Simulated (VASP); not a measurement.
BaIn2As2: relaxation of cell and atoms with PBE

Crystal: BaIn2As2.

```
Ba In As
1.0
    10.39413    0.00000    0.00887
     0.00000    4.46019    0.00000
    -1.29685    0.00000   13.42399
Ba In As
4 8 8
Cartesian
  1.0421 2.2301 10.4810
  8.0551 2.2301 2.9519
  3.9002 0.0000 13.4284
  -0.6484 0.0000 6.7120
  1.5811 2.2301 4.4233
  7.5162 2.2301 9.0095
  3.9128 2.2301 2.9563
  5.1845 2.2301 10.4766
  1.1016 0.0000 0.9245
  7.9956 0.0000 12.5083
  3.3567 0.0000 7.4853
  5.7406 0.0000 5.9475
  1.7062 2.2301 7.1642
  7.3911 2.2301 6.2686
  2.7486 2.2301 0.4472
  6.3487 2.2301 12.9856
  0.1096 0.0000 3.5401
  8.9877 0.0000 9.8927
  5.5541 0.0000 3.2118
  3.5432 0.0000 10.2210
```

The cell comes from a database or a generator and needn't be the stable form of this composition.

- Program: VASP 6.6.1
- Task: relaxation of cell and atoms
- Functional: PBE
- Potentials or basis: VASP PAW PBE potentials, release 64 (Ba_sv, In, As)
- Cutoff: 300 eV
- k mesh: 2 × 3 × 1
- Occupations: gaussian, width 0.03 eV
- Spin: no spin polarisation
- Further INCAR settings: ALGO = Normal; EDIFF = 1e-07; IBRION = 2; EDIFFG = -0.005; NSW = 90; ISIF = 3

* Relaxed volume: 31.11 Å³/atom
* Relaxed cell: a = 10.393 Å, b = 4.460 Å, c = 13.485 Å, α = 90.00°, β = 95.46°, γ = 90.00°
* Space group after relaxing (to 0.05 Å): P2/m (No. 10)
* Energy gained by relaxing: 0.0 meV/atom
* Ionic steps: 6
* Pressure after relaxing: 0.0 GPa
* Largest force after relaxing: 0.004 eV/Å
* Band gap on the k mesh: 0.45 eV, direct

Forces in eV/Å, atoms in the order of the input:
```
Ba   0.002  0.000  0.000
Ba  -0.002  0.000  0.000
Ba   0.000  0.000  0.000
Ba   0.000  0.000  0.000
In  -0.002  0.000 -0.004
In   0.002  0.000  0.004
In  -0.002  0.000  0.001
In   0.002  0.000 -0.001
In  -0.001  0.000 -0.001
In   0.001  0.000  0.001
In  -0.004  0.000 -0.001
In   0.004  0.000  0.001
As   0.001  0.000 -0.002
As  -0.001  0.000  0.002
As  -0.001  0.000  0.000
As   0.001  0.000  0.000
As  -0.003  0.000 -0.002
As   0.003  0.000  0.002
As  -0.002  0.000  0.002
As   0.002  0.000 -0.002
```

Final structure:
```xyz
20
Lattice="10.3930 0.0000 0.0099 0.0000 4.4603 0.0000 -1.2953 0.0000 13.4221" Properties=species:S:1:pos:R:3 pbc="T T T"
Ba    1.0434    2.2301   10.4798
Ba    8.0543    2.2301    2.9523
Ba    5.1965    0.0000    0.0050
Ba    9.7454    0.0000    6.7210
In    1.5804    2.2301    4.4223
In    7.5173    2.2301    9.0098
In    3.9127    2.2301    2.9558
In    5.1850    2.2301   10.4763
In    1.1011    0.0000    0.9247
In    7.9966    0.0000   12.5074
In    3.3580    0.0000    7.4840
In    5.7398    0.0000    5.9481
As    1.7065    2.2301    7.1630
As    7.3912    2.2301    6.2691
As    2.7480    2.2301    0.4479
As    6.3497    2.2301   12.9842
As    0.1101    0.0000    3.5386
As    8.9876    0.0000    9.8935
As    5.5535    0.0000    3.2128
As    3.5442    0.0000   10.2192
```

Levels at points of the mesh, in eV from the valence-band top:
| k point | band 48 | band 49 | band 50 | band 51 | band 52 | band 53 | band 54 | band 55 | band 56 | band 57 |
| --- | --- | --- | --- | --- | --- | --- | --- | --- | --- | --- |
| (0.00, 0.00, 0.00) | -1.09 | -1.00 | -0.90 | -0.77 | -0.70 | 0.79 | 0.99 | 1.22 | 1.25 | 1.35 |
| (0.50, 0.00, 0.00) | -0.85 | -0.49 | -0.23 | -0.18 | 0.00 | 0.45 | 0.52 | 0.76 | 0.95 | 1.22 |

Wall time 97 s on 8 MPI ranks on Intel(R) Xeon(R) Platinum 8259CL CPU @ 2.50GHz (Skylake/Cascade Lake) (shared host), peak memory 0.18 GiB a rank.

Caveat: the k mesh is coarse (spacing up to 0.47 Å⁻¹), so the values aren't converged; spin-orbit coupling is left out, which moves the levels of the heavy elements; an odd mesh through Γ misses points on the zone boundary, where band edges often lie. PBE gaps usually lie below the measured ones, often by a third to a half.
